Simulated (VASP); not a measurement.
# A slab model of TaC(111), strained, part 3 of 3

Aim: model TaC(111), strained by a slab and find how far its highest filled level lies below the vacuum.

VASP 6.6.1; PBE with D3(BJ); plane waves and PAW (Ta, C).

So far. Step 2 (Surface relaxation): The run ended after 10 ionic steps, 0.294 eV below its first step, once the forces on the free atoms met EDIFFG = -0.03. Step 3 (Potential and states of the slab): The vacuum level lies 4.71 eV above the Fermi level at the upper face; both faces agree, as the slab has next to no dipole.

## 4. The slab in a field, field -0.1

A field across the slab, with the atoms held, gives the electronic response: the dipole changes linearly with the field, and the energy has a linear term from the slab's own dipole and a quadratic one from its polarisability.

The input, INCAR:

```
SYSTEM = Ta4C3
PREC = Normal
ENCUT = 400
EDIFF = 1E-06
NELM = 120
ISMEAR = -1
SIGMA = 0.1
LREAL = .FALSE.
ALGO = Fast
GGA = PE
IVDW = 12
NBANDS = 23
LASPH = .TRUE.
LORBIT = 11
LWAVE = .FALSE.
LCHARG = .FALSE.
KPAR = 2
IDIPOL = 3
LDIPOL = .TRUE.
DIPOL = 0.5 0.5 0.5
EFIELD = -0.1
LVHAR = .TRUE.
```

The input, POSCAR:

```
Ta4C3
1.0
    3.1300000000      0.0000000000      0.0000000000
   -1.5650000000      2.7106595138      0.0000000000
    0.0000000000      0.0000000000     25.7716977899
Ta C
4 3
Direct
    0.6666666700      0.3333333300      0.3531759146
    0.3333333300      0.6666666700      0.4486852294
    0.0000000000      0.0000000000      0.5513147706
    0.6666666700      0.3333333300      0.6468240854
    0.0000000000      0.0000000000      0.3983967066
    0.6666666700      0.3333333300      0.5000000000
    0.3333333300      0.6666666700      0.6016032934
```

The input, KPOINTS:

```
Automatic mesh
0
Gamma
12 12 1
0 0 0
```

The projector-augmented-wave data sets are Ta and C (PBE family, release 64).

On the command line:

```bash
$ mpirun -np 2 vasp_std
```

Log:

```text
[... set-up lines as in an earlier step ...]
 entering main loop
       N       E                     dE             d eps       ncg     rms          rms(c)
DAV:   1     0.146131441231E+03    0.14613E+03   -0.10829E+04   874   0.896E+02
DAV:   2    -0.678215449025E+02   -0.21395E+03   -0.20621E+03  1343   0.209E+02
DAV:   3    -0.884999977454E+02   -0.20678E+02   -0.20093E+02  1127   0.718E+01
DAV:   4    -0.895711078939E+02   -0.10711E+01   -0.10618E+01  1380   0.168E+01
DAV:   5    -0.895978638008E+02   -0.26756E-01   -0.26450E-01  1256   0.232E+00    0.450E+01
RMM:   6    -0.964235972037E+02   -0.68257E+01   -0.10547E+02  1279   0.345E+01    0.199E+01
RMM:   7    -0.231312058128E+03   -0.13489E+03   -0.18844E+02  1644   0.558E+01    0.263E+01
RMM:   8    -0.937293922042E+02    0.13758E+03   -0.28245E+01  1051   0.226E+01    0.152E+01
RMM:   9    -0.772807777410E+02    0.16449E+02   -0.16499E+01  1098   0.140E+01    0.842E+00
RMM:  10    -0.768816525031E+02    0.39913E+00   -0.39015E+00  1292   0.787E+00    0.332E+00
RMM:  11    -0.770423225858E+02   -0.16067E+00   -0.11867E+00  1181   0.385E+00    0.216E+00
RMM:  12    -0.767708261642E+02    0.27150E+00   -0.52136E-01  1159   0.269E+00    0.932E-01
RMM:  13    -0.767482208685E+02    0.22605E-01   -0.13224E-01  1306   0.140E+00    0.434E-01
RMM:  14    -0.767535807450E+02   -0.53599E-02   -0.53717E-02  1248   0.712E-01    0.325E-01
RMM:  15    -0.767481211904E+02    0.54596E-02   -0.67924E-03  1167   0.369E-01    0.132E-01
RMM:  16    -0.767477203985E+02    0.40079E-03   -0.29780E-03  1311   0.197E-01    0.655E-02
RMM:  17    -0.767480498056E+02   -0.32941E-03   -0.11136E-03  1238   0.117E-01    0.783E-02
RMM:  18    -0.767477980614E+02    0.25174E-03   -0.37835E-04  1113   0.765E-02    0.183E-02
RMM:  19    -0.767479489449E+02   -0.15088E-03   -0.21870E-04  1236   0.468E-02    0.196E-02
RMM:  20    -0.767480244308E+02   -0.75486E-04   -0.56124E-05  1230   0.243E-02    0.118E-02
RMM:  21    -0.767481311130E+02   -0.10668E-03   -0.29787E-05  1132   0.176E-02    0.724E-03
RMM:  22    -0.767481714009E+02   -0.40288E-04   -0.11195E-05   915   0.102E-02    0.259E-03
RMM:  23    -0.767481880849E+02   -0.16684E-04   -0.34767E-06   865   0.546E-03    0.153E-03
RMM:  24    -0.767481937135E+02   -0.56286E-05   -0.10737E-06   743   0.345E-03    0.957E-04
RMM:  25    -0.767481977465E+02   -0.40330E-05   -0.78911E-07   696   0.302E-03    0.164E-03
RMM:  26    -0.767481999712E+02   -0.22247E-05   -0.27443E-07   562   0.208E-03    0.642E-04
RMM:  27    -0.767482017379E+02   -0.17667E-05   -0.15648E-07   419   0.161E-03    0.521E-04
RMM:  28    -0.767482033753E+02   -0.16374E-05   -0.22175E-07   560   0.186E-03    0.727E-04
RMM:  29    -0.767482036428E+02   -0.26747E-06   -0.54751E-08   335   0.117E-03
   1 F= -.79373254E+02 E0= -.79328261E+02  d E =-.899846E-01
```

Run time: 29 s. Hardware: 2 MPI ranks of AMD EPYC 9R14 (Zen 4), shared host; peak memory 0.39 GiB.

OUTCAR, selected parts (step 4):

```text
 Found     19 irreducible k-points:

   NELECT =      32.0000    total number of electrons

 dipolmoment           0.000000      0.000000     -0.054647 electrons x Angstroem

 E-fermi :   0.2427

 k-point     1 :       0.0000    0.0000    0.0000
  band No.  band energies     occupation
    ...
     13      -1.1333      2.00000
     14      -0.5264      1.99909
     15      -0.5264      1.99909
     16      -0.4886      1.99867
     17      -0.3732      1.99578
     18       0.6091      0.04998
     19       0.6091      0.04997
     20       1.3688      0.00003
     21       1.4048      0.00002
     22       1.4048      0.00002
    ...

 k-point     2 :       0.0833    0.0000    0.0000
  band No.  band energies     occupation
    ...
     13      -1.1655      2.00000
     14      -0.7856      1.99993
     15      -0.5101      1.99892
     16      -0.3150      1.99246
     17      -0.2362      1.98349
     18       0.4624      0.19994
     19       0.6388      0.03735
     20       0.9357      0.00195
     21       1.5504      0.00000
     22       2.0434      0.00000
    ...

 Edisp (eV)   -2.62505

  Total      -4.12159    -4.12159    -0.52059    -0.00000    -0.00000     0.00000
  in kB     -30.20040   -30.20040    -3.81453    -0.00000    -0.00000     0.00000
  external pressure =      -21.41 kB  Pullay stress =        0.00 kB

 POSITION                                       TOTAL-FORCE (eV/Angst)
 -----------------------------------------------------------------------------------
      1.56500      0.90355      9.10194        -0.000000     -0.000000      0.001297
     -0.00000      1.80711     11.56338        -0.000000      0.000000      0.001691
      0.00000      0.00000     14.20832         0.000000      0.000000     -0.000616
      1.56500      0.90355     16.66975         0.000000      0.000000     -0.006433
      0.00000      0.00000     10.26736         0.000000     -0.000000      0.001559
      1.56500      0.90355     12.88585        -0.000000      0.000000     -0.000106
     -0.00000      1.80711     15.50434         0.000000      0.000000      0.002609
 -----------------------------------------------------------------------------------
    total drift:                                0.000001      0.000000      0.000430

  FREE ENERGIE OF THE ION-ELECTRON SYSTEM (eV)
  ---------------------------------------------------
  free  energy   TOTEN  =       -79.3732536783 eV

  energy  without entropy=      -79.2832690743  energy(sigma->0) =      -79.32826138

 vacuum level on the upper side and lower side of the slab         5.621         4.291

 total charge
# of ion       s       p       d       tot
------------------------------------------
    1        0.626   0.781   3.378   4.785
    2        0.592   0.996   3.592   5.179
    3        0.592   0.996   3.592   5.179
    4        0.626   0.780   3.379   4.784
    5        0.880   1.583   0.000   2.463
    6        0.863   1.586   0.000   2.449
    7        0.880   1.583   0.000   2.463
--------------------------------------------------
tot          5.058   8.304  13.941  27.302

[... 9 parts as in an earlier step ...]

[... 5 further parts left out ...]
```

Numbers from this step:

```
electronic cycles       : 29
free energy (TOTEN)     : -79.3733 eV
energy at zero smearing : -79.3283 eV
Fermi energy            : 0.2427 eV
dipole moment           : 0, 0, -0.05465 e·Å
```

The planar average of the electrostatic potential oscillates, so the rows of the table below give means over windows of 1 Å about each position, cut where the curve ends. Its maxima inside the range that stand out by 2 % of the span (Å: eV): 5.9: 4.56, 9.6: -8.19, 10.8: -7.41, 12.3: -6.89, 12.9: -7.52, 13.5: -6.89, 14.9: -7.41, 16.2: -8.18, 25.4: 5.38. Its minima: 0.4: 4.05, 9.2: -9.41, 10.0: -9.43, 11.6: -10.3, 12.6: -8.04, 13.2: -8.04, 14.2: -10.3, 15.7: -9.43, 16.6: -9.41.

Zero at the Fermi level. Planar average of the electrostatic potential against height; means over each step:

height (Å), planar average of the electrostatic potential (eV) and a bar from the least value:
```
        0        4.2 ############################
        1        4.1 ###########################
        2        4.2 ############################
        3        4.3 ############################
        4        4.4 ############################
        5        4.5 ############################
        6        4.5 ############################
        7        4.1 ###########################
        8       -0.5 ##################
        9       -8.4 ##
       10       -8.8 #
       11       -8.6 #
       12       -8.5 #
       13       -7.7 ###
       14       -9.1 
       15       -8.3 ##
       16       -8.8 #
       17       -7.3 ####
       18        1.3 ######################
       19        4.4 ############################
       20        4.8 #############################
       21        4.9 #############################
       22        5.0 #############################
       23        5.1 ##############################
       24        5.2 ##############################
       25        5.3 ##############################
```

VASP counts the dipole in electrons times Å, so a positive number points the physical dipole along −c. A positive EFIELD is likewise a physical field along −c.

Energy at zero smearing: -79.32826 eV.

## 5. The slab in a field, field 0.1

INCAR: that of step 4 with these lines changed.

```diff
@@ -20,3 +20,3 @@
 DIPOL = 0.5 0.5 0.5
-EFIELD = -0.1
+EFIELD = 0.1
 LVHAR = .TRUE.
```

POSCAR is that of step 4.

KPOINTS is that of step 4.

On the command line:

```bash
$ mpirun -np 2 vasp_std
```

Log:

```text
[... set-up lines as in an earlier step ...]
 entering main loop
       N       E                     dE             d eps       ncg     rms          rms(c)
DAV:   1     0.146386645192E+03    0.14639E+03   -0.10830E+04   874   0.896E+02
DAV:   2    -0.680827384436E+02   -0.21447E+03   -0.20712E+03  1366   0.209E+02
DAV:   3    -0.885230329010E+02   -0.20440E+02   -0.19907E+02  1126   0.716E+01
DAV:   4    -0.895740737196E+02   -0.10510E+01   -0.10419E+01  1388   0.167E+01
DAV:   5    -0.895979217931E+02   -0.23848E-01   -0.23727E-01  1262   0.233E+00    0.450E+01
RMM:   6    -0.969706761102E+02   -0.73728E+01   -0.11028E+02  1289   0.346E+01    0.200E+01
RMM:   7    -0.233003848051E+03   -0.13603E+03   -0.19499E+02  1643   0.558E+01    0.268E+01
RMM:   8    -0.936579006151E+02    0.13935E+03   -0.28818E+01  1052   0.228E+01    0.154E+01
RMM:   9    -0.773278019598E+02    0.16330E+02   -0.17324E+01  1108   0.143E+01    0.855E+00
RMM:  10    -0.768971878348E+02    0.43061E+00   -0.40552E+00  1251   0.813E+00    0.359E+00
RMM:  11    -0.769973938252E+02   -0.10021E+00   -0.11683E+00  1188   0.402E+00    0.206E+00
RMM:  12    -0.767733965552E+02    0.22400E+00   -0.54961E-01  1195   0.274E+00    0.930E-01
RMM:  13    -0.767477914848E+02    0.25605E-01   -0.13145E-01  1264   0.139E+00    0.441E-01
RMM:  14    -0.767513929630E+02   -0.36015E-02   -0.56470E-02  1246   0.760E-01    0.258E-01
RMM:  15    -0.767481589260E+02    0.32340E-02   -0.79162E-03  1156   0.395E-01    0.141E-01
RMM:  16    -0.767476822283E+02    0.47670E-03   -0.29943E-03  1363   0.198E-01    0.606E-02
RMM:  17    -0.767479584947E+02   -0.27627E-03   -0.81952E-04  1213   0.948E-02    0.686E-02
RMM:  18    -0.767478111122E+02    0.14738E-03   -0.43136E-04  1112   0.756E-02    0.221E-02
RMM:  19    -0.767479075549E+02   -0.96443E-04   -0.19257E-04  1307   0.402E-02    0.191E-02
RMM:  20    -0.767480344652E+02   -0.12691E-03   -0.83652E-05  1115   0.337E-02    0.125E-02
RMM:  21    -0.767480932882E+02   -0.58823E-04   -0.25232E-05  1134   0.166E-02    0.100E-02
RMM:  22    -0.767481634931E+02   -0.70205E-04   -0.37107E-05  1153   0.207E-02    0.683E-03
RMM:  23    -0.767481797836E+02   -0.16291E-04   -0.57547E-06   926   0.972E-03    0.479E-03
RMM:  24    -0.767481912205E+02   -0.11437E-04   -0.31943E-06   820   0.612E-03    0.202E-03
RMM:  25    -0.767481947765E+02   -0.35560E-05   -0.12892E-06   712   0.455E-03    0.114E-03
RMM:  26    -0.767481989413E+02   -0.41649E-05   -0.76437E-07   688   0.312E-03    0.125E-03
RMM:  27    -0.767482006550E+02   -0.17137E-05   -0.16895E-07   464   0.172E-03    0.677E-04
RMM:  28    -0.767482023511E+02   -0.16961E-05   -0.13019E-07   457   0.162E-03    0.482E-04
RMM:  29    -0.767482034129E+02   -0.10619E-05   -0.93917E-08   401   0.141E-03    0.507E-04
RMM:  30    -0.767482036919E+02   -0.27891E-06   -0.38181E-08   319   0.108E-03
   1 F= -.79373254E+02 E0= -.79328261E+02  d E =-.899863E-01
```

Wall time 30 s (2 MPI ranks); peak memory 0.38 GiB; 59 s of CPU time.

Parts of OUTCAR (step 5):

```text
   NELECT =      32.0000    total number of electrons

 dipolmoment           0.000000      0.000000      0.054635 electrons x Angstroem

 E-fermi :   0.2427

 k-point     1 :       0.0000    0.0000    0.0000
  band No.  band energies     occupation
    ...
     13      -1.1334      2.00000
     14      -0.5264      1.99909
     15      -0.5264      1.99909
     16      -0.4887      1.99867
     17      -0.3732      1.99578
     18       0.6090      0.04998
     19       0.6091      0.04998
     20       1.3687      0.00003
     21       1.4048      0.00002
     22       1.4048      0.00002
    ...

 Edisp (eV)   -2.62505

  Total      -4.12156    -4.12156    -0.52027     0.00000     0.00000    -0.00000
  in kB     -30.20020   -30.20020    -3.81223     0.00000     0.00000    -0.00000
  external pressure =      -21.40 kB  Pullay stress =        0.00 kB

 POSITION                                       TOTAL-FORCE (eV/Angst)
 -----------------------------------------------------------------------------------
      1.56500      0.90355      9.10194         0.000000      0.000000      0.006448
     -0.00000      1.80711     11.56338        -0.000000      0.000000      0.000416
      0.00000      0.00000     14.20832        -0.000000      0.000000     -0.001725
      1.56500      0.90355     16.66975         0.000000      0.000000     -0.001349
      0.00000      0.00000     10.26736        -0.000000      0.000000     -0.002414
      1.56500      0.90355     12.88585         0.000000     -0.000000     -0.000026
     -0.00000      1.80711     15.50434         0.000000     -0.000000     -0.001350
 -----------------------------------------------------------------------------------
    total drift:                                0.000000      0.000000      0.000216

  FREE ENERGIE OF THE ION-ELECTRON SYSTEM (eV)
  ---------------------------------------------------
  free  energy   TOTEN  =       -79.3732537274 eV

  energy  without entropy=      -79.2832673835  energy(sigma->0) =      -79.32826056

 vacuum level on the upper side and lower side of the slab         4.291         5.621

[... 9 parts as in an earlier step ...]

[... 8 further parts left out ...]
```

This step gave:

```yaml
electronic_cycles: 30
dipole_moment: 0, 0, 0.05464 e·Å
```

The planar average of the electrostatic potential oscillates, so the rows of the table below give means over windows of 1 Å about each position, cut where the curve ends. Its maxima inside the range that stand out by 2 % of the span (Å: eV): 0.4: 5.38, 9.6: -8.18, 10.8: -7.41, 12.3: -6.89, 12.9: -7.52, 13.5: -6.89, 14.9: -7.41, 16.2: -8.19, 19.8: 4.56. Its minima: 9.2: -9.41, 10.0: -9.43, 11.6: -10.3, 12.6: -8.04, 13.2: -8.04, 14.2: -10.3, 15.7: -9.43, 16.6: -9.41, 25.4: 4.05.

Zero at the Fermi level. Table of planar average of the electrostatic potential by height; means over each step:

| height (Å) | planar average of the electrostatic potential (eV) |
| --- | --- |
| 0 | 5.18 |
| 1 | 5.32 |
| 2 | 5.22 |
| 3 | 5.12 |
| 4 | 5.02 |
| 5 | 4.91 |
| 6 | 4.76 |
| 7 | 4.11 |
| 8 | -0.463 |
| 9 | -8.39 |
| 10 | -8.76 |
| 11 | -8.60 |
| 12 | -8.55 |
| 13 | -7.70 |
| 14 | -9.15 |
| 15 | -8.31 |
| 16 | -8.85 |
| 17 | -7.31 |
| 18 | 1.29 |
| 19 | 4.30 |
| 20 | 4.55 |
| 21 | 4.48 |
| 22 | 4.38 |
| 23 | 4.28 |
| 24 | 4.18 |
| 25 | 4.09 |

Energy at zero smearing: -79.32826 eV.

## 6. Derived quantities

This step: slab, PBE + D3(BJ); plane waves and PAW (VASP 6.6.1).

Derived from the runs above.

Numbers from this step:

| Item | Value |
| --- | --- |
| polarisability per area of the slab or monolayer | 0.9274 Å |

VASP counts both for electrons: a positive EFIELD is a field along -c, and a positive dipole, in electrons times A, points along -c. Field, by row:

| EFIELD (eV/Å) | dipole along z (e Å) | energy change (eV) |
| --- | --- | --- |
| -0.1 | -0.05465 | -0.002726 |
| 0 | -3.00e-6 | 0 |
| 0.1 | 0.05464 | -0.002725 |

The polarisability is the slope of the dipole against the field, as a volume for each unit of area.

## 7. Slab, bad settings

This step: PBE with D3(BJ); plane waves and PAW (Ta, C) (VASP 6.6.1).

As a lesson, the run is repeated with a fault in its input.

INCAR: that of step 5 with these lines changed.

```diff
@@ -4,3 +4,3 @@
 EDIFF = 1E-06
-NELM = 120
+NELM = 52
 ISMEAR = -1
@@ -20,3 +20,6 @@
 DIPOL = 0.5 0.5 0.5
-EFIELD = 0.1
 LVHAR = .TRUE.
+LVACPOTAV = .TRUE.
+IMIX = 1
+AMIX = 3
+BMIX = 1E-04
```

POSCAR is that of step 5.

KPOINTS is that of step 5.

On the command line:

```bash
$ mpirun -np 2 vasp_std
```

Log:

```text
[... set-up lines as in an earlier step ...]
 entering main loop
       N       E                     dE             d eps       ncg     rms          rms(c)
DAV:   1     0.146749653750E+03    0.14675E+03   -0.10826E+04   874   0.896E+02
DAV:   2    -0.678642559059E+02   -0.21461E+03   -0.20683E+03  1351   0.209E+02
DAV:   3    -0.883099044687E+02   -0.20446E+02   -0.19824E+02  1127   0.714E+01
DAV:   4    -0.893316215914E+02   -0.10217E+01   -0.10122E+01  1357   0.165E+01
DAV:   5    -0.893590189502E+02   -0.27397E-01   -0.26967E-01  1278   0.240E+00    0.450E+01
RMM:   6    -0.100557825414E+04   -0.91622E+03    0.50065E+02  1747   0.444E+02    0.112E+02
RMM:   7    -0.157680089428E+05   -0.14762E+05   -0.51417E+03  1748   0.189E+03    0.283E+02
RMM:   8    -0.915846519699E+05   -0.75817E+05    0.10824E+03  1748   0.368E+03    0.606E+02
RMM:   9    -0.437295900329E+06   -0.34571E+06   -0.18837E+04  1748   0.722E+03    0.127E+03
 -----------------------------------------------------------------------------
|                                                                             |
|     EEEEEEE  RRRRRR   RRRRRR   OOOOOOO  RRRRRR      ###     ###     ###     |
|     E        R     R  R     R  O     O  R     R     ###     ###     ###     |
|     E        R     R  R     R  O     O  R     R     ###     ###     ###     |
|     EEEEE    RRRRRR   RRRRRR   O     O  RRRRRR       #       #       #      |
|     E        R   R    R   R    O     O  R   R                               |
|     E        R    R   R    R   O     O  R    R      ###     ###     ###     |
|     EEEEEEE  R     R  R     R  OOOOOOO  R     R     ###     ###     ###     |
|                                                                             |
|     ERROR FEXCP: supplied Exchange-correletion table                        |
|      is too small, maximal index : 4303                                     |
|                                                                             |
|       ---->  I REFUSE TO CONTINUE WITH THIS SICK JOB ... BYE!!! <----       |
|                                                                             |
 -----------------------------------------------------------------------------

1
1
```

Elapsed: 12 s, on 2 MPI ranks.

The run ended with an error.

VASP's message: “ERROR FEXCP: supplied Exchange-correletion table is too small, maximal index : 4303”. No number of this run is used.

The fault in the input: mixing far too strong (IMIX = 1, AMIX = 3.0 and BMIX = 0.0001). Lower AMIX to 0.4 or under and return to the default mixer.

## 8. Summary of results

```yaml
work_function_of_the_clean_slab: 4.71 eV
polarisability_per_area_of_the_slab_or_monolayer: 0.927 Å
```

In words: The work function is 4.71 eV at both faces. The atom that ends on top (Ta) moved inwards by 0.10 Å, counted from the mean of all atoms. Spin-orbit coupling is left out, which matters for the heavy elements here. The cell in the plane was kept as given and was not relaxed here.

[Lines on the potential files, build, host, timing and source positions are cut from VASP's logs without a mark.]

[Logs are printed without paths, hosts, clocks, repeated set-up lines and the standing remarks that a program may print on its own settings, such as how far it seeks lower states.]

[Hosts, paths, dates, database ids (printed as entryN), source tags and the programs' standing remarks are cut or masked in the printed files.]

[Runs that stopped without an error message from VASP are left out.]

[In band tables of VASP the shares of atoms and orbitals are scaled to a sum of 1 inside the atoms' spheres.]
